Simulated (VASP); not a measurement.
All values below come from PBEsol GGA, VASP's PBE PAW potentials (set 64) (plane waves; VASP 6.6.1).

VASP ran on this input.

**KPOINTS**
```
Automatic mesh
0
Gamma
16 16 16
0 0 0
```

**INCAR**
```
! general
SYSTEM  = Ag
PREC    = Accurate
ENCUT   = 500   ! plane-wave cut-off (eV)
LREAL   = F   ! projection in real space or not
LASPH   = T   ! aspherical one-centre terms

! electronic loop
EDIFF   = 1E-6
NELM    = 100
ALGO    = Normal
LMAXMIX = 4   ! l cut-off of mixed one-centre charges

! smearing
ISMEAR  = 1
SIGMA   = 0.1   ! width (eV)

! functional
GGA     = PS

! ions
IBRION  = 2   ! conjugate gradients
NSW     = 40
ISIF    = 3   ! ions, shape and volume
EDIFFG  = -0.02
PSTRESS = 50

! output
LWAVE   = F
LCHARG  = F
```

**POSCAR**
```
Ag
1
   -0.0000000000     1.9997467292     1.9997467292
    1.9997467292    -0.0000000000     1.9997467292
    1.9997467292     1.9997467292    -0.0000000000
Ag
1
Direct
  0.0000000000   0.0000000000   0.0000000000
```

POTCAR, in this order: Ag (PBE.64 set). Program: vasp_std.

Problem. Predict the energy per atom (σ→0), band gap (on the k-mesh).

Solution. 
- energy per atom (σ→0): -3.300 eV/atom
- band gap (on the k-mesh): none (metal, semimetal or under 0.01 eV)

### OSZICAR
```
...
DAV:   5    -0.367028148443E+01   -0.48134E-05   -0.48140E-05  2912   0.676E-02    0.658E+00
DAV:   6    -0.331827913697E+01    0.35200E+00   -0.16090E+00  2649   0.139E+01    0.385E+00
DAV:   7    -0.330464962631E+01    0.13630E-01   -0.19753E-02  2849   0.149E+00    0.211E+00
DAV:   8    -0.329997779646E+01    0.46718E-02   -0.81291E-04  2651   0.281E-01    0.113E-01
DAV:   9    -0.329998389555E+01   -0.60991E-05   -0.73017E-06  3086   0.269E-02    0.117E-02
DAV:  10    -0.329998766321E+01   -0.37677E-05   -0.19697E-06  2827   0.150E-02    0.728E-03
DAV:  11    -0.329998737323E+01    0.28998E-06   -0.56313E-08  1362   0.261E-03
   1 F= -.28008565E+01 E0= -.28006262E+01  d E =-.280086E+01
```

The compound is Ag in the fcc structure. It was relaxed first under an external pressure of 5 GPa. F and E0 in the last line of OSZICAR include the PV term of that pressure; the energy per atom above doesn't.
